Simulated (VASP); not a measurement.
Data:

```xyz
2
Lattice="0.0000 3.1920 3.1920 3.1920 0.0000 3.1920 3.1920 3.1920 0.0000" Properties=species:S:1:pos:R:3 pbc="T T T"
K      0.0000     0.0000     0.0000
Cl     3.1920     3.1920     3.1920
```

All values below come from PBE GGA, VASP's PBE PAW potentials (set 64) (plane waves; VASP). Run with 480 eV cut-off, 8×8×8 Γ-centred mesh, Gaussian smearing of 0.050 eV, potentials K_sv Cl.

Each row applies one change to this cell, which was relaxed at other settings and keeps the small stress of the first row; at a fixed cut-off the stress holds a Pulay part, so it need not integrate to ΔE exactly. Stress is in GPa, positive when the cell is compressed; gaps are those on the k-mesh, and 0.00 means metallic.

| change | ΔE (meV/atom) | σxx | σyy | σzz | largest shear component, with its sign (GPa) | gap (eV) |
|---|---|---|---|---|---|---|
| none | 0.0 | -0.02 | -0.02 | -0.02 | 0.00 | 5.04 |
| uniaxial strain of +3.0 % along y | ___ | ___ | ___ | ___ | ___ | ___ |
| shear strain γ_yz = -1.5 % | 0.1 | -0.02 | -0.02 | -0.02 | 0.10 | 5.03 |
| shear strain γ_xy = -2.0 % | 0.3 | -0.02 | -0.02 | -0.02 | 0.13 | 5.02 |

### Question
Fill in the missing entries.

### Answer

- uniaxial strain of +3.0 % along y, ΔE (meV/atom): 2.6
- uniaxial strain of +3.0 % along y, σxx: -0.20
- uniaxial strain of +3.0 % along y, σyy: -0.90
- uniaxial strain of +3.0 % along y, σzz: -0.20
- uniaxial strain of +3.0 % along y, largest shear component, with its sign (GPa): 0.00
- uniaxial strain of +3.0 % along y, gap (eV): 4.94

Failed runs are left out, and for metals the shear rows, which the mesh's noise covers.

The compound is KCl in the rock salt structure.
